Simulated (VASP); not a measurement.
# YSb (F-43m) in VASP: a series of runs

Aim: see how the results for YSb move with the level of theory and the settings. Levels: PBE0, HSE06. Tasks: single point.

Program: VASP 6.6.1. These are calculated values, not measurements. Logs are shortened: lines on timing, memory, paths and dates and some standing lists are left out, and cuts for length are marked.

## 1. The cell of the first run

It takes space group F-43m (No. 216, cubic). Conventional cell: a = 6.937 Å, b = 6.937 Å, c = 6.937 Å, α = 90.00°, β = 90.00°, γ = 90.00°. Y (site symmetry -43m) has 4 Sb at 3.00 Å within 4.0 Å. Sb (site symmetry -43m) has 4 Y at 3.00 Å within 4.0 Å.

## 2. Single point, PBE0

The input, POSCAR:

```
YSb
1.0
    0.0000000000      3.4682596676      3.4682596676
    3.4682596676      0.0000000000      3.4682596676
    3.4682596676      3.4682596676      0.0000000000
Y Sb
1 1
Direct
    0.0000000000      0.0000000000      0.0000000000
    0.2500000000      0.2500000000      0.2500000000
```

The input, INCAR.step1:

```
PREC = Accurate
ENCUT = 400
EDIFF = 1E-5
ISMEAR = 0
SIGMA = 0.01
LREAL = F
LASPH = T
NELM = 120
ALGO = Normal
ISIF = 2
LWAVE = T
LCHARG = F
GGA = PE
NBANDS = 15
GGA_COMPAT = F
```

The input, INCAR.step2:

```
PREC = Accurate
ENCUT = 400
EDIFF = 1E-6
ISMEAR = 0
SIGMA = 0.01
LREAL = F
LASPH = T
NELM = 120
ALGO = Normal
ISIF = 2
LWAVE = F
LCHARG = F
GGA = PE
LHFCALC = T
AEXX = 0.25
PRECFOCK = Normal
ISTART = 1
NBANDS = 15
GGA_COMPAT = F
```

The input, KPOINTS:

```
regular mesh
0
Gamma
  4 4 4
```

Potentials or basis: VASP PAW PBE potentials, release 64 (Y_sv, Sb).

On the command line:

```bash
$ cat potpaw_PBE.64/Y_sv/POTCAR potpaw_PBE.64/Sb/POTCAR > POTCAR
$ cp INCAR.step1 INCAR
$ mpirun -np 1 vasp_std > vasp.out
$ cp INCAR.step2 INCAR
$ mpirun -np 1 vasp_std > vasp.out
```

OUTCAR:

```text
PREC = Accurate
   ENCUT = 400
   EDIFF = 1E-6
   ISMEAR = 0
   LREAL = F
   LASPH = T
   NELM = 120
   ISIF = 2
   GGA = PE
   LHFCALC = T
   AEXX = 0.25
   PRECFOCK = Normal
   ISTART = 1

 ion  position               nearest neighbor table
   1  0.000  0.000  0.000-   2 3.00   2 3.00   2 3.00   2 3.00
   2  0.250  0.250  0.250-   1 3.00   1 3.00   1 3.00   1 3.00

  LATTYP: Found a face centered cubic cell.
 ALAT       =     6.9365193352

  Lattice vectors:

 A1 = (   0.0000000000,   3.4682596676,   3.4682596676)
 A2 = (   3.4682596676,   0.0000000000,   3.4682596676)
 A3 = (   3.4682596676,   3.4682596676,   0.0000000000)

Analysis of symmetry for initial positions (statically):
=====================================================================
 Subroutine PRICEL returns:
 Original cell was already a primitive cell.

 Routine SETGRP: Setting up the symmetry group for a
 face centered cubic supercell.

 Subroutine GETGRP returns: Found 24 space group operations
 (whereof 24 operations were pure point group operations)
 out of a pool of 48 trial point group operations.

The static configuration has the point symmetry T_d .

Analysis of symmetry for dynamics (positions and initial velocities):
=====================================================================
 Subroutine PRICEL returns:
 Original cell was already a primitive cell.

 Routine SETGRP: Setting up the symmetry group for a
 face centered cubic supercell.

 Subroutine GETGRP returns: Found 24 space group operations
 (whereof 24 operations were pure point group operations)
 out of a pool of 48 trial point group operations.

The dynamic configuration has the point symmetry T_d .

 Subroutine INISYM returns: Found 24 space group operations
 (whereof 24 operations are pure point group operations),
 and found     1 'primitive' translations

----------------------------------------------------------------------------------------

                                     Primitive cell

  volume of cell :      83.4382

  direct lattice vectors                    reciprocal lattice vectors
     0.000000000  3.468259668  3.468259668    -0.144164523  0.144164523  0.144164523
     3.468259668  0.000000000  3.468259668     0.144164523 -0.144164523  0.144164523
     3.468259668  3.468259668  0.000000000     0.144164523  0.144164523 -0.144164523

  length of vectors
     4.904859860  4.904859860  4.904859860     0.249700278  0.249700278  0.249700278

  position of ions in fractional coordinates (direct lattice)
     0.000000000  0.000000000  0.000000000
     0.250000000  0.250000000  0.250000000

  ion indices of the primitive-cell ions
   primitive index   ion index
                 1           1
                 2           2

----------------------------------------------------------------------------------------

 KPOINTS: regular mesh

Automatic generation of k-mesh.
 Grid dimensions read from file:
 generate k-points for:    4    4    4

 Generating k-lattice:

  Cartesian coordinates                     Fractional coordinates (reciprocal lattice)
    -0.036041131  0.036041131  0.036041131     0.250000000  0.000000000  0.000000000
     0.036041131 -0.036041131  0.036041131     0.000000000  0.250000000  0.000000000
     0.036041131  0.036041131 -0.036041131     0.000000000  0.000000000  0.250000000

  Length of vectors
     0.062425070  0.062425070  0.062425070

  Shift w.r.t. Gamma in fractional coordinates (k-lattice)
     0.000000000  0.000000000  0.000000000

 Subroutine IBZKPT returns following result:
 ===========================================

 Found      8 irreducible k-points:

 Following reciprocal coordinates:
            Coordinates               Weight
  0.000000  0.000000  0.000000      1.000000
  0.250000  0.000000  0.000000      8.000000
  0.500000  0.000000  0.000000      4.000000
  0.250000  0.250000  0.000000      6.000000
  0.500000  0.250000  0.000000     24.000000
 -0.250000  0.250000  0.000000     12.000000
  0.500000  0.500000  0.000000      3.000000
 -0.250000  0.500000  0.250000      6.000000
   k-points           NKPTS =      8   k-points in BZ     NKDIM =     64   number of bands    NBANDS=     15
   number of dos      NEDOS =    301   number of ions     NIONS =      2
   total plane-waves  NPLWV =  32768
   dimension x,y,z NGX =    32 NGY =   32 NGZ =   32
   dimension x,y,z NGXF=    64 NGYF=   64 NGZF=   64
   ions per type =               1   1
   NGX,Y,Z   is equivalent  to a cutoff of  10.85, 10.85, 10.85 a.u.
   NGXF,Y,Z  is equivalent  to a cutoff of  21.69, 21.69, 21.69 a.u.
 SYSTEM =  unknown system
   PREC   = accura    normal or accurate (medium, high low for compatibility)
   ISTART =      1    job   : 0-new  1-cont  2-samecut
   ICHARG =      0    charge: 1-file 2-atom 10-const
   ISPIN  =      1    spin polarized calculation?
   LNONCOLLINEAR =      F non collinear calculations
   LSORBIT =      F    spin-orbit coupling
   LASPH  =      T    aspherical Exc in radial PAW
   ENCUT  =  400.0 eV  29.40 Ry    5.42 a.u.   8.00  8.00  8.00*2*pi/ulx,y,z
   NELM   =    120;   NELMIN=  2; NELMDL=  0     # of ELM steps
   EDIFF  = 0.1E-05   stopping-criterion for ELM
   LREAL  =      F    real-space projection
   EDIFFG = 0.1E-04   stopping-criterion for IOM
   NSW    =      0    number of steps for IOM
   IBRION =     -1    ionic relax: 0-MD 1-quasi-New 2-CG
   NFREE  =      0    steps in history (QN), initial steepest desc. (CG)
   ISIF   =      2    stress and relaxation
   ISYM   =      3    0-nonsym 1-usesym 2-fastsym
   POTIM  = 0.5000    time-step for ionic-motion
   TEBEG  =    0.0;   TEEND  =   0.0 temperature during run
   PSTRESS=    0.0 pullay stress
   NELECT =      16.0000    total number of electrons
   NUPDOWN=      -1.0000    fix difference up-down
   EMIN   =  10.00;   EMAX   =-10.00  energy-range for DOS
   EFERMI =   0.00;   METHOD = LEGACY
   ISMEAR =     0;   SIGMA  =   0.01  broadening in eV -4-tet -1-fermi 0-gaus
   EFERMI_NEDOS =   21; number of points for ismear=-14 and -15
   IALGO  =     38    algorithm
   IMIX   =      1    mixing-type and parameters
     AMIX     =   0.40;   BMIX     =  1.00
     AMIX_MAG =   1.60;   BMIX_MAG =  1.00
  volume/ion in A,a.u.               =      41.72       281.53
  Fermi-wavevector in a.u.,A,eV,Ry     =   0.944046  1.783989 12.125827  0.891223
  Thomas-Fermi vector in A             =   2.071813
   LORBIT       =      0    0 simple, 1 ext, 2 COOP (PROOUT), +10 PAW based schemes
   GGA     = PE    functional components
   LHFCALC =     T    Hartree Fock is set to
   PRECFOCK=normal    Normal, Fast or Accurate (Low or Medium for compatibility)
   ENCUT4O =  -1.0   cutoff for four orbital integrals eV
   NKREDX  =     1    reduce k-point grid by
   NKREDY  =     1    reduce k-point grid by
   NKREDZ  =     1    reduce k-point grid by
   AEXX    =    0.2500 exact exchange contribution
   HFSCREEN=    0.0000 screening length (either q_TF or 0.3 A-1)
   HFSCREENC=   0.0000 screening length for correlation (either q_TF or 0.3 A-1)
   ENCUTFOCK=  -1.0 apply spherical cutoff to Coloumb kernel
   IVDW    =     0    specifies the selected vdW correction
   LEPSILON=     F    determine dielectric tensor
   LRPA    =     F    only Hartree local field effects (RPA)
 non-spin polarized calculation
 Gauss-broadening in eV      SIGMA  =   0.01
  energy-cutoff  :      400.00
  volume of cell :       83.44
 maximum number of plane-waves:      1540
  NGX = 24; NGY = 24; NGZ = 24

 number of electron      16.0000002 magnetization

 Free energy of the ion-electron system (eV)
  ---------------------------------------------------
  ext. energy  EPLUGINS =         0.00000000
  ---------------------------------------------------
  free energy    TOTEN  =       -15.49854940 eV

  energy without entropy =      -15.49854940  energy(sigma->0) =      -15.49854940

 E-fermi :   0.9020     XC(G=0):  -6.3574

 val. band max:        0.8214773674   @ k =   0.5000   0.5000   0.0000
 cond. band min:       3.6544949976   @ k =   0.5000   0.5000   0.0000
 fundamental gap:      2.8330176302
 Fermi energy:         0.9020367815

 k-point     1 :       0.0000    0.0000    0.0000
  band No.  band energies     occupation
      1     -44.6443      2.00000
      2     -23.2253      2.00000
      3     -23.2253      2.00000
      4     -23.2253      2.00000
      5      -7.8748      2.00000
      6       0.3163      2.00000
      7       0.3163      2.00000
      8       0.3163      2.00000
      9       5.0704      0.00000
     10       5.3212      0.00000
     11       5.3212      0.00000
     12       8.7299      0.00000
     13       8.7299      0.00000
     14       8.7299      0.00000
     15       9.7191      0.00000

 k-point     2 :       0.2500    0.0000    0.0000
  band No.  band energies     occupation
      1     -44.6435      2.00000
      2     -23.2487      2.00000
      3     -23.2295      2.00000
      4     -23.2295      2.00000
      5      -7.5708      2.00000
      6      -0.4986      2.00000
      7       0.4614      2.00000
      8       0.4614      2.00000
      9       5.1755      0.00000
     10       5.1755      0.00000
     11       6.3084      0.00000
     12       6.9421      0.00000
     13       8.1528      0.00000
     14       8.1528      0.00000
     15       9.0846      0.00000

 k-point     3 :       0.5000    0.0000    0.0000
  band No.  band energies     occupation
      1     -44.6428      2.00000
      2     -23.2722      2.00000
      3     -23.2337      2.00000
      4     -23.2337      2.00000
      5      -7.2355      2.00000
      6      -1.0479      2.00000
      7       0.5749      2.00000
      8       0.5749      2.00000
      9       5.2022      0.00000
     10       5.5466      0.00000
     11       5.5466      0.00000
     12       6.8530      0.00000
     13       6.8530      0.00000
     14       7.0248      0.00000
     15      10.8436      0.00000

 k-point     4 :       0.2500    0.2500    0.0000
  band No.  band energies     occupation
      1     -44.6433      2.00000
      2     -23.2480      2.00000
      3     -23.2351      2.00000
      4     -23.2351      2.00000
      5      -7.4682      2.00000
      6      -0.6341      2.00000
      7       0.5246      2.00000
      8       0.5246      2.00000
      9       4.3236      0.00000
     10       5.6482      0.00000
     11       6.9787      0.00000
     12       7.2609      0.00000
     13       7.2618      0.00000
     14       7.2618      0.00000
     15       9.4033      0.00000

 k-point     5 :       0.5000    0.2500    0.0000
  band No.  band energies     occupation
      1     -44.6425      2.00000
      2     -23.2665      2.00000
      3     -23.2442      2.00000
      4     -23.2393      2.00000
      5      -7.1318      2.00000
      6      -0.8350      2.00000
      7       0.2307      2.00000
      8       0.6928      2.00000
      9       4.2318      0.00000
     10       5.2606      0.00000
     11       5.6412      0.00000
     12       6.6729      0.00000
     13       7.0302      0.00000
     14       8.5903      0.00000
     15      10.2118      0.00000

 k-point     6 :      -0.2500    0.2500    0.0000
  band No.  band energies     occupation
      1     -44.6428      2.00000
      2     -23.2614      2.00000
      3     -23.2443      2.00000
      4     -23.2338      2.00000
      5      -7.2449      2.00000
      6      -0.6412      2.00000
      7       0.0458      2.00000
      8       0.6452      2.00000
      9       4.9355      0.00000
     10       4.9947      0.00000
     11       5.6180      0.00000
     12       6.8688      0.00000
     13       7.8020      0.00000
     14       8.3043      0.00000
     15       9.1548      0.00000

 k-point     7 :       0.5000    0.5000    0.0000
  band No.  band energies     occupation
      1     -44.6423      2.00000
      2     -23.2706      2.00000
      3     -23.2449      2.00000
      4     -23.2449      2.00000
      5      -7.0172      2.00000
      6      -1.1770      2.00000
      7       0.8215      2.00000
      8       0.8215      2.00000
      9       3.6545      0.00000
     10       5.0326      0.00000
     11       6.0480      0.00000
     12       6.0609      0.00000
     13       6.0609      0.00000
     14       9.5566      0.00000
     15      10.2267      0.00000

 k-point     8 :      -0.2500    0.5000    0.2500
  band No.  band energies     occupation
      1     -44.6423      2.00000
      2     -23.2656      2.00000
      3     -23.2503      2.00000
      4     -23.2448      2.00000
      5      -7.0188      2.00000
      6      -0.3909      2.00000
      7      -0.3368      2.00000
      8       0.7263      2.00000
      9       3.7891      0.00000
     10       5.0993      0.00000
     11       5.7990      0.00000
     12       6.2906      0.00000
     13       7.1793      0.00000
     14      10.1945      0.00000
     15      10.2162      0.00000

------------------------ aborting loop because EDIFF is reached ----------------------------------------

  FORCE on cell =-STRESS in cart. coord.  units (eV):
  Direction    XX          YY          ZZ          XY          YZ          ZX
  --------------------------------------------------------------------------------------
  -------------------------------------------------------------------------------------
  Total       -0.2202669     -0.2202669     -0.2202669      0.0000000      0.0000000      0.0000000
  in kB       -4.2295576     -4.2295576     -4.2295576      0.0000000      0.0000000      0.0000000
  external PRESSURE =      -4.2295576 kB  Pullay stress =       0.0000000 kB

 VOLUME and BASIS-vectors are now :
 -----------------------------------------------------------------------------
  energy-cutoff  :      400.00
  volume of cell :       83.44
      direct lattice vectors                 reciprocal lattice vectors
     0.000000000  3.468259668  3.468259668    -0.144164523  0.144164523  0.144164523
     3.468259668  0.000000000  3.468259668     0.144164523 -0.144164523  0.144164523
     3.468259668  3.468259668  0.000000000     0.144164523  0.144164523 -0.144164523

 POSITION                                       TOTAL-FORCE (eV/Angst)
 -----------------------------------------------------------------------------------
      0.00000      0.00000      0.00000         0.000000      0.000000      0.000000
      1.73413      1.73413      1.73413        -0.000000     -0.000000     -0.000000
 -----------------------------------------------------------------------------------
    total drift:                                0.000002     -0.000000     -0.000002

  FREE ENERGIE OF THE ION-ELECTRON SYSTEM (eV)
  ---------------------------------------------------
  free  energy   TOTEN  =       -15.4985494010 eV

  energy  without entropy=      -15.4985494010  energy(sigma->0) =      -15.49854940
```

Run time: 4.5 min. Hardware: 1 thread of Intel Xeon (Emerald Rapids), shared host; peak memory 0.19 GiB.

What came out:

```
Free energy            : -15.4985 eV
Pressure               : -0.4 GPa
Band gap on the k mesh : 2.83 eV
```

Caveat: the structure was generated, so it needn't be the stable form of YSb; the PAW data sets were made with another functional, which shifts forces and pressure a little; spin-orbit coupling is left out, which moves the levels of the heavy elements. A k mesh can miss the band edges.

## 3. Single point, HSE06

POSCAR is that of step 2.

The input, INCAR.step1:

```
PREC     = Accurate       # precision mode
ENCUT    = 400            # plane-wave cutoff, eV
EDIFF    = 1E-5           # SCF threshold, eV
ISMEAR   = 0              # smearing method
SIGMA    = 0.01           # smearing width, eV
LREAL    = F              # projectors in reciprocal space
LASPH    = T              # aspherical terms in the spheres
NELM     = 120            # most SCF steps
ALGO     = Normal         # electronic algorithm
ISIF     = 2              # what is computed and relaxed
LWAVE    = T              # write WAVECAR
GGA      = PE             # functional
NBANDS   = 15             # bands
GGA_COMPAT= F
```

The input, INCAR.step2:

```
PREC     = Accurate       # precision mode
ENCUT    = 400            # plane-wave cutoff, eV
EDIFF    = 1E-6           # SCF threshold, eV
ISMEAR   = 0              # smearing method
SIGMA    = 0.01           # smearing width, eV
LREAL    = F              # projectors in reciprocal space
LASPH    = T              # aspherical terms in the spheres
NELM     = 120            # most SCF steps
ALGO     = Normal         # electronic algorithm
ISIF     = 2              # what is computed and relaxed
LWAVE    = F              # write WAVECAR
LCHARG   = T              # write CHGCAR
GGA      = PE             # functional
LHFCALC  = T              # exact exchange
HFSCREEN = 0.2079         # screening, 1/A
PRECFOCK = Normal       
LELF     = T              # ELF
LVHAR    = T            
ISTART   = 1            
NBANDS   = 15             # bands
GGA_COMPAT= F
```

KPOINTS is that of step 2.

Potentials or basis: VASP PAW PBE potentials, release 64 (Y_sv, Sb).

On the command line:

```bash
$ cat potpaw_PBE.64/Y_sv/POTCAR potpaw_PBE.64/Sb/POTCAR > POTCAR
$ cp INCAR.step1 INCAR
$ mpirun -np 1 vasp_std > vasp.out
$ cp INCAR.step2 INCAR
$ mpirun -np 1 vasp_std > vasp.out
```

It took 9.9 min on 1 thread of Intel Xeon 8481C, shared host; peak memory 0.29 GiB.

It converged, with:

```
Free energy            : -14.0844 eV
Pressure               : -0.3 GPa
Band gap on the k mesh : 2.14 eV
```

Levels at points of the mesh, in eV from the valence-band top:
```tsv
k point	band 6	band 7	band 8	band 9	band 10	band 11
(0.00, 0.00, 0.00)	-0.49	-0.49	-0.49	3.57	3.75	3.75
(0.50, 0.00, 0.00)	-1.82	-0.24	-0.24	3.65	3.98	3.98
(0.50, 0.50, 0.00)	-1.96	0.00	0.00	2.14	3.49	4.47
```

Caveat: the structure was generated, so it needn't be the stable form of YSb; the PAW data sets were made with another functional, which shifts forces and pressure a little; spin-orbit coupling is left out, which moves the levels of the heavy elements. A k mesh can miss the band edges.
